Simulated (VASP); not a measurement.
# Pb4Br8Cl (a cell with a defect) in VASP: notebook

The runs below take Pb4Br8Cl (a cell with a defect) through single point, with PBE.

All numbers are computed with VASP 6.6.1; they aren't measurements. Logs are shortened: lines on timing, memory, paths and dates and some standing lists are left out, and cuts for length are marked.

**1. The crystal as given**

The cell holds a defect, 13 atoms: a = 8.011 Å, b = 9.484 Å, c = 4.652 Å, α = 91.80°, β = 89.95°, γ = 90.50°.

The cell was built by a generator and needn't be a form met in nature.

**2. Single point, PBE**

File INCAR:

```
SYSTEM = Pb4Br8Cl
PREC = Accurate
ENCUT = 520
EDIFF = 1E-7
ISMEAR = -1
SIGMA = 0.1
LREAL = .FALSE.
LASPH = .TRUE.
NELM = 100
ALGO = Fast
ISIF = 2
LWAVE = .FALSE.
LCHARG = .FALSE.
GGA = PE
NBANDS = 72
```

File KPOINTS:

```
regular mesh
0
G
  2 2 3
  0 0 0
```

File POSCAR:

```
Pb4Br8Cl
1.0
    8.0107940000     -0.0351970000      0.0033120000
   -0.0416650000      9.4823390000     -0.1485200000
    0.0019450000     -0.0736670000      4.6517760000
Br Pb Cl
8 4 1
Direct
    0.8602701541      0.0634170414      0.2376770688
    0.1263065211      0.9329717417      0.7227486095
    0.3733946730      0.4369879689      0.2659628860
    0.6558565044      0.5917059762      0.7347451758
    0.4901958830      0.8308887020      0.2888120712
    0.5580091198      0.1772756959      0.7743358365
    0.9679248450      0.6490423348      0.2400042479
    0.0267269432      0.3514739093      0.7229431050
    0.2794748757      0.0774557486      0.3020754024
    0.7288067569      0.9255771006      0.7498069346
    0.7591695025      0.4176069259      0.2458081841
    0.2417615130      0.6013043627      0.7566417665
    0.0918631460      0.2837671236      0.1981586909
```

Potentials or basis: VASP PAW PBE potentials, release 64 (Br, Pb_d, Cl).

The run is started by

```bash
$ cat potpaw_PBE.64/Br/POTCAR potpaw_PBE.64/Pb_d/POTCAR potpaw_PBE.64/Cl/POTCAR > POTCAR
$ mpirun -np 1 vasp_std > vasp.out
```

OUTCAR:

```text
SYSTEM = Pb4Br8Cl
   PREC = Accurate
   ENCUT = 520
   EDIFF = 1E-7
   ISMEAR = -1
   LREAL = .FALSE.
   LASPH = .TRUE.
   NELM = 100
   ISIF = 2
   GGA = PE

 ion  position               nearest neighbor table
   1  0.860  0.063  0.238-  10 2.79  10 2.94   9 3.37  11 3.46
   2  0.126  0.933  0.723-   9 2.71  10 3.19   9 3.22  12 3.29
   3  0.373  0.437  0.266-  13 2.69  12 2.92  12 3.07  11 3.10
   4  0.656  0.592  0.735-  11 2.89  11 3.06  10 3.21  12 3.32
   5  0.490  0.831  0.289-   9 2.90  10 2.99  10 3.29
   6  0.558  0.177  0.774-  10 2.76   9 3.25   9 3.46
   7  0.968  0.649  0.240-  11 2.75  12 3.17  12 3.30
   8  0.027  0.351  0.723-  13 2.38  13 2.56  12 2.92  11 3.17  11 3.29
   9  0.279  0.077  0.302-  13 2.54   2 2.71   5 2.90   2 3.22   6 3.25   1 3.37   6 3.46
  10  0.729  0.926  0.750-   6 2.76   1 2.79   1 2.94   5 2.99   2 3.19   4 3.21   5 3.29
  11  0.759  0.418  0.246-   7 2.75   4 2.89  13 2.97   4 3.06   3 3.10   8 3.17   8 3.29   1 3.46

  12  0.242  0.601  0.757-   8 2.92   3 2.92   3 3.07   7 3.17   2 3.29   7 3.30   4 3.32
  13  0.092  0.284  0.198-   8 2.38   9 2.54   8 2.56   3 2.69  11 2.97

  LATTYP: Found a triclinic cell.
 ALAT       =    13.4934925960
 B/A-ratio  =     0.3447854322
 C/A-ratio  =     0.5936840999
 COS(alpha) =     0.0009010202
 COS(beta)  =     0.0068011936
 COS(gamma) =     0.7117048873

  Lattice vectors:

 A1 = (  -0.0455550000,   9.6296730000,  -9.4520720000)
 A2 = (  -0.0019450000,   0.0736670000,  -4.6517760000)
 A3 = (  -8.0107940000,   0.0351970000,  -0.0033120000)

Analysis of symmetry for initial positions (statically):
=====================================================================
 Subroutine PRICEL returns:
 Original cell was already a primitive cell.

 Routine SETGRP: Setting up the symmetry group for a
 triclinic supercell.

 Subroutine GETGRP returns: Found  1 space group operations
 (whereof  1 operations were pure point group operations)
 out of a pool of  2 trial point group operations.

The static configuration has the point symmetry C_1 .

Analysis of symmetry for dynamics (positions and initial velocities):
=====================================================================
 Subroutine PRICEL returns:
 Original cell was already a primitive cell.

 Routine SETGRP: Setting up the symmetry group for a
 triclinic supercell.

 Subroutine GETGRP returns: Found  1 space group operations
 (whereof  1 operations were pure point group operations)
 out of a pool of  2 trial point group operations.

The dynamic configuration has the point symmetry C_1 .

 Subroutine INISYM returns: Found  1 space group operations
 (whereof  1 operations are pure point group operations),
 and found     1 'primitive' translations

----------------------------------------------------------------------------------------

                                     Primitive cell

  volume of cell :     353.2593

  direct lattice vectors                    reciprocal lattice vectors
     8.010794000 -0.035197000  0.003312000     0.124833996  0.000547834 -0.000043520
    -0.041665000  9.482339000 -0.148520000     0.000462789  0.105487408  0.001670339
     0.001945000 -0.073667000  4.651776000    -0.000074104  0.003367569  0.215025019

  length of vectors
     8.010872007  9.483593574  4.652359677     0.124835206  0.105501646  0.215051400

  position of ions in fractional coordinates (direct lattice)
     0.860270154  0.063417041  0.237677069
     0.126306521  0.932971742  0.722748610
     0.373394673  0.436987969  0.265962886
     0.655856504  0.591705976  0.734745176
     0.490195883  0.830888702  0.288812071
     0.558009120  0.177275696  0.774335837
     0.967924845  0.649042335  0.240004248
     0.026726943  0.351473909  0.722943105
     0.279474876  0.077455749  0.302075402
     0.728806757  0.925577101  0.749806935
     0.759169503  0.417606926  0.245808184
     0.241761513  0.601304363  0.756641767
     0.091863146  0.283767124  0.198158691

  ion indices of the primitive-cell ions
   primitive index   ion index
                 1           1
                 2           2
                 3           3
                 4           4
                 5           5
                 6           6
                 7           7
                 8           8
                 9           9
                10          10
                11          11
                12          12
                13          13

----------------------------------------------------------------------------------------

 KPOINTS: regular mesh

Automatic generation of k-mesh.
 Grid dimensions read from file:
 generate k-points for:    2    2    3

 Generating k-lattice:

  Cartesian coordinates                     Fractional coordinates (reciprocal lattice)
     0.062416998  0.000273917 -0.000021760     0.500000000 -0.000000000  0.000000000
     0.000231395  0.052743704  0.000835169    -0.000000000  0.500000000  0.000000000
    -0.000024701  0.001122523  0.071675006     0.000000000  0.000000000  0.333333333

  Length of vectors
     0.062417603  0.052750823  0.071683800

  Shift w.r.t. Gamma in fractional coordinates (k-lattice)
     0.000000000  0.000000000  0.000000000

 Subroutine IBZKPT returns following result:
 ===========================================

 Found      8 irreducible k-points:

 Following reciprocal coordinates:
            Coordinates               Weight
  0.000000  0.000000  0.000000      1.000000
  0.500000  0.000000  0.000000      1.000000
 -0.000000  0.500000  0.000000      1.000000
  0.500000  0.500000  0.000000      1.000000
  0.000000  0.000000  0.333333      2.000000
  0.500000  0.000000  0.333333      2.000000
 -0.000000  0.500000  0.333333      2.000000
  0.500000  0.500000  0.333333      2.000000
   k-points           NKPTS =      8   k-points in BZ     NKDIM =      8   number of bands    NBANDS=     72
   number of dos      NEDOS =    301   number of ions     NIONS =     13
   total plane-waves  NPLWV = 155520
   dimension x,y,z NGX =    60 NGY =   72 NGZ =   36
   dimension x,y,z NGXF=   120 NGYF=  144 NGZF=   72
   ions per type =               8   4   1
   NGX,Y,Z   is equivalent  to a cutoff of  12.45, 12.62, 12.86 a.u.
   NGXF,Y,Z  is equivalent  to a cutoff of  24.90, 25.24, 25.73 a.u.
 SYSTEM =  Pb4Br8Cl
   PREC   = accura    normal or accurate (medium, high low for compatibility)
   ISTART =      0    job   : 0-new  1-cont  2-samecut
   ICHARG =      2    charge: 1-file 2-atom 10-const
   ISPIN  =      1    spin polarized calculation?
   LNONCOLLINEAR =      F non collinear calculations
   LSORBIT =      F    spin-orbit coupling
   LASPH  =      T    aspherical Exc in radial PAW
   ENCUT  =  520.0 eV  38.22 Ry    6.18 a.u.  14.89 17.63  8.65*2*pi/ulx,y,z
   NELM   =    100;   NELMIN=  2; NELMDL= -5     # of ELM steps
   EDIFF  = 0.1E-06   stopping-criterion for ELM
   LREAL  =      F    real-space projection
   EDIFFG = 0.1E-05   stopping-criterion for IOM
   NSW    =      0    number of steps for IOM
   IBRION =     -1    ionic relax: 0-MD 1-quasi-New 2-CG
   NFREE  =      0    steps in history (QN), initial steepest desc. (CG)
   ISIF   =      2    stress and relaxation
   ISYM   =      2    0-nonsym 1-usesym 2-fastsym
   POTIM  = 0.5000    time-step for ionic-motion
   TEBEG  =    0.0;   TEEND  =   0.0 temperature during run
   PSTRESS=    0.0 pullay stress
   NELECT =     119.0000    total number of electrons
   NUPDOWN=      -1.0000    fix difference up-down
   EMIN   =  10.00;   EMAX   =-10.00  energy-range for DOS
   EFERMI =   0.00;   METHOD = LEGACY
   ISMEAR =    -1;   SIGMA  =   0.10  broadening in eV -4-tet -1-fermi 0-gaus
   EFERMI_NEDOS =   21; number of points for ismear=-14 and -15
   IALGO  =     68    algorithm
   IMIX   =      4    mixing-type and parameters
     AMIX     =   0.40;   BMIX     =  1.00
     AMIX_MAG =   1.60;   BMIX_MAG =  1.00
  volume/ion in A,a.u.               =      27.17       183.38
  Fermi-wavevector in a.u.,A,eV,Ry     =   1.139093  2.152574 17.654013  1.297533
  Thomas-Fermi vector in A             =   2.275797
   LORBIT       =      0    0 simple, 1 ext, 2 COOP (PROOUT), +10 PAW based schemes
   GGA     = PE    functional components
   LHFCALC =     F    Hartree Fock is set to
   AEXX    =    0.0000 exact exchange contribution
   IVDW    =     0    specifies the selected vdW correction
   LEPSILON=     F    determine dielectric tensor
   LRPA    =     F    only Hartree local field effects (RPA)
 non-spin polarized calculation
 RMM-DIIS sequential band-by-band and
  energy-cutoff  :      520.00
  volume of cell :      353.26
 maximum number of plane-waves:      9538
 NGX is ok and might be reduce to    60
   NGX = 29   NGY = 35   NGZ = 17

 number of electron     119.0000002 magnetization

 Free energy of the ion-electron system (eV)
  ---------------------------------------------------
  ext. energy  EPLUGINS =         0.00000000
  ---------------------------------------------------
  free energy    TOTEN  =       -35.53863241 eV

  energy without entropy =      -35.40603438  energy(sigma->0) =      -35.47233340

 E-fermi :   4.2934     XC(G=0):  -9.3482

 val. band max:        4.2738534775   @ k =   0.5000   0.5000   0.3333
 cond. band min:       4.3369266018   @ k =  -0.0000   0.5000   0.0000
 fundamental gap:      0.0630731243
 Fermi energy:         4.2934056099

 k-point     1 :       0.0000    0.0000    0.0000
  band No.  band energies     occupation
      1     -13.5750      2.00000
      2     -13.0265      2.00000
      3     -12.9798      2.00000
      4     -12.9650      2.00000
      5     -12.9539      2.00000
      6     -12.9487      2.00000
[... 63 lines left out ...]
     70       8.1322      0.00000
     71       8.6013      0.00000

 k-point     2 :       0.5000    0.0000    0.0000
  band No.  band energies     occupation
      1     -13.5665      2.00000
      2     -13.0252      2.00000
      3     -12.9799      2.00000
      4     -12.9651      2.00000
      5     -12.9537      2.00000
      6     -12.9487      2.00000
[... 63 lines left out ...]
     70       7.9473      0.00000
     71       8.2860      0.00000

 k-point     3 :      -0.0000    0.5000    0.0000
  band No.  band energies     occupation
      1     -13.5733      2.00000
      2     -13.0287      2.00000
      3     -12.9774      2.00000
      4     -12.9657      2.00000
      5     -12.9558      2.00000
      6     -12.9485      2.00000
[... 63 lines left out ...]
     70       8.0137      0.00000
     71       8.3010      0.00000

 k-point     4 :       0.5000    0.5000    0.0000
  band No.  band energies     occupation
      1     -13.5654      2.00000
      2     -13.0277      2.00000
      3     -12.9773      2.00000
      4     -12.9657      2.00000
      5     -12.9558      2.00000
      6     -12.9485      2.00000
[... 63 lines left out ...]
     70       8.0061      0.00000
     71       8.2147      0.00000

 k-point     5 :       0.0000    0.0000    0.3333
  band No.  band energies     occupation
      1     -13.3076      2.00000
      2     -13.0343      2.00000
      3     -12.9966      2.00000
      4     -12.9770      2.00000
      5     -12.9603      2.00000
      6     -12.9453      2.00000
[... 63 lines left out ...]
     70       8.3217      0.00000
     71       8.8188      0.00000

 k-point     6 :       0.5000    0.0000    0.3333
  band No.  band energies     occupation
      1     -13.2998      2.00000
      2     -13.0332      2.00000
      3     -12.9982      2.00000
      4     -12.9769      2.00000
      5     -12.9599      2.00000
      6     -12.9451      2.00000
[... 63 lines left out ...]
     70       8.5786      0.00000
     71       8.7756      0.00000

 k-point     7 :      -0.0000    0.5000    0.3333
  band No.  band energies     occupation
      1     -13.3071      2.00000
      2     -13.0353      2.00000
      3     -12.9972      2.00000
      4     -12.9779      2.00000
      5     -12.9581      2.00000
      6     -12.9452      2.00000
[... 63 lines left out ...]
     70       8.2759      0.00000
     71       8.7788      0.00000

 k-point     8 :       0.5000    0.5000    0.3333
  band No.  band energies     occupation
      1     -13.2996      2.00000
      2     -13.0343      2.00000
      3     -12.9988      2.00000
      4     -12.9777      2.00000
      5     -12.9576      2.00000
      6     -12.9451      2.00000
[... 63 lines left out ...]
     70       8.3022      0.00000
     71       8.5492      0.00000
 [bands above 71 left out]

------------------------ aborting loop because EDIFF is reached ----------------------------------------

  FORCE on cell =-STRESS in cart. coord.  units (eV):
  Direction    XX          YY          ZZ          XY          YZ          ZX
  --------------------------------------------------------------------------------------
  -------------------------------------------------------------------------------------
  Total       21.9824675     21.7521341     22.6335767      2.1843258     -0.7579289      1.3040909
  in kB       99.6995872     98.6549300    102.6526366      9.9068212     -3.4375214      5.9145917
  external PRESSURE =     100.3357179 kB  Pullay stress =       0.0000000 kB

 VOLUME and BASIS-vectors are now :
 -----------------------------------------------------------------------------
  energy-cutoff  :      520.00
  volume of cell :      353.26
      direct lattice vectors                 reciprocal lattice vectors
     8.010794000 -0.035197000  0.003312000     0.124833996  0.000547834 -0.000043520
    -0.041665000  9.482339000 -0.148520000     0.000462789  0.105487408  0.001670339
     0.001945000 -0.073667000  4.651776000    -0.000074104  0.003367569  0.215025019

 POSITION                                       TOTAL-FORCE (eV/Angst)
 -----------------------------------------------------------------------------------
      6.88927      0.55355      1.09905        -0.693069     -0.610465      0.731460
      0.97435      8.78907      3.22392         0.088431     -0.567832      1.039745
      2.97350      4.11093      1.17354         1.683791      0.970229     -0.173112
      5.23071      5.53355      3.33216        -0.193047     -0.212520      0.518944
      3.89280      7.84024      1.22171        -0.285713     -0.498611     -0.552302
      4.46422      1.60430      3.57756        -0.837002      0.598864     -0.151914
      7.72727      6.10269      1.02326         0.926772      0.896635      0.060422
      0.20087      3.27860      3.31086        -0.668743      0.423185     -0.801010
      2.23618      0.70237      1.39461         1.532850     -0.661894     -0.387857
      5.80121      8.69575      3.35288         0.212365     -0.894593     -0.219119
      6.06463      3.91506      1.08394        -0.986961     -0.457620     -0.135518
      1.91312      5.63752      3.43122         0.317014      0.453596      0.064819
      0.72446      2.67294      0.87995        -1.096689      0.561025      0.005441
 -----------------------------------------------------------------------------------
    total drift:                               -0.000126     -0.000163     -0.000669

  FREE ENERGIE OF THE ION-ELECTRON SYSTEM (eV)
  ---------------------------------------------------
  free  energy   TOTEN  =       -35.5386324135 eV

  energy  without entropy=      -35.4060343767  energy(sigma->0) =      -35.47233340
```

Run time: 2.8 min. Hardware: 1 thread of Intel Xeon 6975P-C (Granite Rapids), shared host; peak memory 0.48 GiB.

What came out:

```yaml
Free_energy: -35.5386 eV
Pressure: 10.0 GPa
Largest_force: 1.951 eV/Å
Band_gap_on_the_k_mesh: none (metal or under the smearing width)
```

Forces in eV/Å, atoms in the order of the input:
```
Br  -0.693 -0.610  0.731
Br   0.088 -0.568  1.040
Br   1.684  0.970 -0.173
Br  -0.193 -0.213  0.519
Br  -0.286 -0.499 -0.552
Br  -0.837  0.599 -0.152
Br   0.927  0.897  0.060
Br  -0.669  0.423 -0.801
Pb   1.533 -0.662 -0.388
Pb   0.212 -0.895 -0.219
Pb  -0.987 -0.458 -0.136
Pb   0.317  0.454  0.065
Cl  -1.097  0.561  0.005
```

Stress tensor (GPa, compression positive):
```
 9.97  0.99  0.59
 0.99  9.87 -0.34
 0.59 -0.34 10.27
```

Caveat: the k mesh is coarse (spacing up to 0.45 Å⁻¹), so the values aren't converged; an odd number of electrons without spin polarisation forces a metal; a magnetic or distorted state may lie lower.

(Continued in part 2 of 2.)
